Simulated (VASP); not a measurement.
Data:

```
CELL_PARAMETERS angstrom
      2.91021     0.00000     0.00000
      0.00000     2.85245     0.00000
      0.00000     0.00000     2.89700
ATOMIC_POSITIONS crystal
  Al 0.50000 0.50000 0.50000
  Fe 0.00936 0.00000 0.00000
```

The numbers are results of PBE GGA, VASP's PBE PAW potentials (set 64) (plane waves; VASP 6.6.1), not measurements. Settings: 400 eV cut-off, 11×12×11 Γ-centred mesh, first-order Methfessel-Paxton smearing of 0.10 eV, potentials Al Fe.

### Question
Estimate the energy per atom (σ→0), pressure, largest force, band gap (on the k-mesh) with the smallest direct gap where there is one.

### Answer

```yaml
band gap (on the k-mesh): none (metal, semimetal or under 0.01 eV)
energy per atom (σ→0): -6.301 eV/atom
pressure: -3.37 GPa
largest_force: 0.210 eV/Å
```

The compound is FeAl in the CsCl type structure. The cell was not relaxed at this level, atoms are displaced from their ideal sites. The run is not spin-polarised, so no magnetic state was tried. The electron count is odd and the run is not spin-polarised, which forces a metal.
